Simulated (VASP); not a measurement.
Computed with r2SCAN meta-GGA, VASP's PBE PAW potentials (set 64) (plane waves; VASP).

VASP ran on this input.

### POSCAR
```
ZrH2
1
   -0.0000000000     2.3874369819     2.3874369819
    2.3874369819     0.0000000000     2.3874369819
    2.3874369819     2.3874369819    -0.0000000000
Zr H
1 2
Direct
  0.0000000000   0.0000000000   0.0000000000
  0.7500000000   0.7500000000   0.7500000000
  0.2500000000   0.2500000000   0.2500000000
```

### INCAR
```
SYSTEM = ZrH2
PREC = Accurate
ENCUT = 480
EDIFF = 1E-7
NELM = 100
ALGO = Normal
LREAL = .FALSE.
LASPH = .TRUE.
ISMEAR = 1
SIGMA = 0.1
METAGGA = R2SCAN
LMIXTAU = .TRUE.
LMAXMIX = 4
LWAVE = .FALSE.
LCHARG = .FALSE.
ISIF = 3
IBRION = 2
NSW = 40
EDIFFG = -0.01
PSTRESS = 20
```

File KPOINTS:
```
Automatic mesh
0
gamma
  10 10 10
0 0 0
```

POTCAR, in this order: Zr_sv H (PBE.64 set). Program: vasp_std.

What VASP printed:

**OSZICAR**
```
       N       E                     dE             d eps       ncg     rms          rms(c)
DAV:   1     0.705103839513E+02    0.70510E+02   -0.76786E+03  1034   0.121E+03
DAV:   2    -0.344950632138E+02   -0.10501E+03   -0.10175E+03  1166   0.316E+02
DAV:   3    -0.388265570749E+02   -0.43315E+01   -0.42737E+01  1705   0.547E+01
DAV:   4    -0.389207044090E+02   -0.94147E-01   -0.93870E-01  1257   0.780E+00
DAV:   5    -0.389237522693E+02   -0.30479E-02   -0.30469E-02  1528   0.945E-01    0.194E+01
DAV:   6    -0.312621422510E+02    0.76616E+01   -0.46306E+00  1409   0.218E+01    0.570E+00
DAV:   7    -0.323857631157E+02   -0.11236E+01   -0.12361E+00  1299   0.933E+00    0.138E+00
DAV:   8    -0.312403619733E+02    0.11454E+01   -0.84941E-01  1434   0.952E+00    0.916E-01
DAV:   9    -0.315260560386E+02   -0.28569E+00   -0.46502E-01  1163   0.641E+00    0.418E-01
DAV:  10    -0.315362507805E+02   -0.10195E-01   -0.12513E-02  1331   0.110E+00    0.259E-01
DAV:  11    -0.315523447397E+02   -0.16094E-01   -0.57814E-03  1096   0.888E-01    0.120E-01
DAV:  12    -0.315396784327E+02    0.12666E-01   -0.15961E-02  1077   0.134E+00    0.796E-02
DAV:  13    -0.315396826746E+02   -0.42419E-05   -0.37256E-04  1514   0.184E-01    0.770E-02
DAV:  14    -0.315396830879E+02   -0.41324E-06   -0.47652E-06  1202   0.228E-02    0.734E-02
DAV:  15    -0.315397263437E+02   -0.43256E-04   -0.20812E-04  1124   0.171E-01    0.152E-02
DAV:  16    -0.315397314564E+02   -0.51127E-05   -0.16940E-05  1507   0.412E-02    0.148E-02
DAV:  17    -0.315397234531E+02    0.80033E-05   -0.77872E-06  1076   0.372E-02    0.205E-02
DAV:  18    -0.315397470882E+02   -0.23635E-04   -0.26622E-05  1139   0.539E-02    0.991E-03
DAV:  19    -0.315397452064E+02    0.18818E-05   -0.31078E-06  1299   0.205E-02    0.592E-03
DAV:  20    -0.315397452488E+02   -0.42449E-07   -0.28288E-07  1153   0.650E-03
   1 F= -.31200006E+02 E0= -.31199891E+02  d E =-.312000E+02
```

### OUTCAR
```
------------------------ aborting loop because EDIFF is reached ----------------------------------------
  FORCE on cell =-STRESS in cart. coord.  units (eV):
  Direction    XX          YY          ZZ          XY          YZ          ZX
  --------------------------------------------------------------------------------------
  Total        0.3294875      0.3294875      0.3294875      0.0000000      0.0000000      0.0000000
  in kB       19.3965194     19.3965194     19.3965194      0.0000000      0.0000000      0.0000000
  external PRESSURE =      -0.6034806 kB  Pullay stress =      20.0000000 kB
  volume of cell :       27.22
      direct lattice vectors                 reciprocal lattice vectors
     0.000000000  2.387436982  2.387436982    -0.209429612  0.209429612  0.209429612
     2.387436982  0.000000000  2.387436982     0.209429612 -0.209429612  0.209429612
     2.387436982  2.387436982  0.000000000     0.209429612  0.209429612 -0.209429612
 POSITION                                       TOTAL-FORCE (eV/Angst)
 -----------------------------------------------------------------------------------
      0.00000      0.00000      0.00000        -0.000000     -0.000000      0.000000
      3.58116      3.58116      3.58116        -0.000000     -0.000000     -0.000000
      1.19372      1.19372      1.19372         0.000000      0.000000      0.000000
 -----------------------------------------------------------------------------------
    total drift:                               -0.000000      0.000000      0.000000
  FREE ENERGIE OF THE ION-ELECTRON SYSTEM (eV)
  ---------------------------------------------------
  free  energy   TOTEN  =       -31.5397452488 eV

  energy  without entropy=      -31.5393984851  energy(sigma->0) =      -31.53962966
  enthalpy is  TOTEN    =       -31.2000064401 eV   P V=        0.3397388087

 reached required accuracy - stopping structural energy minimisation
```
(Selected blocks of OUTCAR.)

The structure comes from a computed database's ZrH2 entry (Fm-3m); how it stands against other phases isn't given here. It was relaxed first under an external pressure of 2 GPa.
